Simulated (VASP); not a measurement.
All values below come from LDA (Ceperley-Alder, Perdew-Zunger), VASP's LDA PAW potentials (set 64) (plane waves; VASP).

Input for VASP

File KPOINTS:
```
K-points
0
gamma
 6 6 4
0 0 0
```

File POSCAR:
```
ZrS2
1
    1.8010818375    -3.1195652722     0.0000000000
    1.8010818375     3.1195652722    -0.0000000000
   -0.0000000000     0.0000000000     5.6275918144
Zr S
1 2
Direct
  0.0000000000   0.0000000000   0.0000000000
  0.3333330000   0.6666670000   0.2573722021
  0.6666670000   0.3333330000   0.7426277979
```

**INCAR**
```
SYSTEM=ZrS2
PREC=Accurate; ENCUT=400; LREAL=F
LASPH=T
EDIFF=1E-8; NELM=100; ALGO=Normal
LMAXMIX=4
ISMEAR=0; SIGMA=0.05
IBRION=1; NSW=30; ISIF=2
EDIFFG=-0.001
LWAVE=F; LCHARG=F
```

POTCAR, in this order: Zr_sv S (LDA.64 set). Program: vasp_std.

What VASP printed:

File OSZICAR:
```
       N       E                     dE             d eps       ncg     rms          rms(c)
DAV:   1     0.144668717276E+03    0.14467E+03   -0.10575E+04   768   0.114E+03
DAV:   2    -0.175979790823E+02   -0.16227E+03   -0.16067E+03  1040   0.290E+02
DAV:   3    -0.252159710066E+02   -0.76180E+01   -0.76095E+01  1288   0.589E+01
DAV:   4    -0.253342988847E+02   -0.11833E+00   -0.11831E+00  1056   0.711E+00
DAV:   5    -0.253385436346E+02   -0.42447E-02   -0.42447E-02  1224   0.943E-01    0.183E+01
DAV:   6    -0.234828151452E+02    0.18557E+01   -0.78763E+00   888   0.158E+01    0.895E+00
DAV:   7    -0.233907750971E+02    0.92040E-01   -0.63644E-01  1160   0.477E+00    0.377E+00
DAV:   8    -0.233849216898E+02    0.58534E-02   -0.74460E-02  1064   0.176E+00    0.731E-01
DAV:   9    -0.233835890382E+02    0.13327E-02   -0.89217E-03   968   0.702E-01    0.398E-01
DAV:  10    -0.233836356585E+02   -0.46620E-04   -0.16868E-03  1160   0.315E-01    0.216E-01
DAV:  11    -0.233835910535E+02    0.44605E-04   -0.13482E-04  1032   0.903E-02    0.524E-02
DAV:  12    -0.233835928385E+02   -0.17850E-05   -0.22571E-05  1000   0.313E-02    0.202E-02
DAV:  13    -0.233835921120E+02    0.72652E-06   -0.37740E-06   992   0.103E-02    0.785E-03
DAV:  14    -0.233835921087E+02    0.33394E-08   -0.18143E-07  1096   0.263E-03    0.171E-03
DAV:  15    -0.233835921102E+02   -0.15596E-08   -0.17604E-08   808   0.921E-04
   1 F= -.23383592E+02 E0= -.23383592E+02  d E =-.233836E+02
```

OUTCAR:
```
------------------------ aborting loop because EDIFF is reached ----------------------------------------
  FORCE on cell =-STRESS in cart. coord.  units (eV):
  Direction    XX          YY          ZZ          XY          YZ          ZX
  --------------------------------------------------------------------------------------
  Total       -0.0351275     -0.0351275      0.0283708      0.0000000      0.0000000     -0.0000000
  in kB       -0.8899739     -0.8899739      0.7187894      0.0000000      0.0000000     -0.0000000
  external PRESSURE =      -0.3537195 kB  Pullay stress =       0.0000000 kB
  volume of cell :       63.24
      direct lattice vectors                 reciprocal lattice vectors
     1.801081837 -3.119565272  0.000000000     0.277610928 -0.160278743  0.000000000
     1.801081837  3.119565272  0.000000000     0.277610928  0.160278743  0.000000000
     0.000000000  0.000000000  5.627591814     0.000000000  0.000000000  0.177695901
 POSITION                                       TOTAL-FORCE (eV/Angst)
 -----------------------------------------------------------------------------------
      0.00000      0.00000      0.00000        -0.000000      0.000000      0.000000
      1.80108      1.03986      1.44839        -0.000000      0.000000     -0.000872
      1.80108     -1.03986      4.17921         0.000000     -0.000000      0.000872
 -----------------------------------------------------------------------------------
    total drift:                               -0.000000      0.000000      0.000000
  FREE ENERGIE OF THE ION-ELECTRON SYSTEM (eV)
  ---------------------------------------------------
  free  energy   TOTEN  =       -23.3835921102 eV

  energy  without entropy=      -23.3835921102  energy(sigma->0) =      -23.38359211

 reached required accuracy - stopping structural energy minimisation
```
(Selected blocks of OUTCAR.)

### OUTCAR
```
 val. band max:        5.5688873359   @ k =   0.0000   0.0000   0.0000

 cond. band min:       6.0119625853   @ k =   0.5000  -0.0000   0.5000


 Fermi energy:         5.8016991402

 k-point     1 :       0.0000    0.0000    0.0000
  band No.  band energies     occupation
      1     -43.2358      2.00000
      2     -21.4998      2.00000
      3     -21.3162      2.00000
      4     -21.3162      2.00000
      5      -7.6240      2.00000
      6      -5.8233      2.00000
      7       0.4466      2.00000
      8       2.4299      2.00000
      9       2.4299      2.00000
     10       5.2964      2.00000
     11       5.2964      2.00000
     12       5.5689      2.00000
     13       6.8200      0.00000
     14       6.8200      0.00000
     15       7.5305      0.00000
     16      10.1760      0.00000

 k-point     2 :       0.1667   -0.0000    0.0000
  band No.  band energies     occupation
      1     -43.2294      2.00000
      2     -21.4815      2.00000
      3     -21.4011      2.00000
      4     -21.3344      2.00000
      5      -7.3167      2.00000
      6      -5.9159      2.00000
      7       0.8602      2.00000
      8       2.2260      2.00000
      9       2.6017      2.00000
     10       3.7079      2.00000
     11       4.6141      2.00000
     12       5.3174      2.00000
     13       6.8188      0.00000
     14       7.5754      0.00000
     15       7.8768      0.00000
     16       9.9859      0.00000

 k-point     3 :       0.3333   -0.0000    0.0000
  band No.  band energies     occupation
      1     -43.2166      2.00000
      2     -21.5668      2.00000
      3     -21.4430      2.00000
      4     -21.3703      2.00000
      5      -6.6586      2.00000
      6      -6.0613      2.00000
      7       1.4457      2.00000
      8       1.8556      2.00000
      9       2.5026      2.00000
     10       2.8022      2.00000
     11       4.0573      2.00000
     12       4.1154      2.00000
     13       6.4205      0.00000
...
```

The compound is ZrS2 in the 1T layered structure. It was relaxed first, which changed the volume by -6 %. The start is the result of an earlier pass.
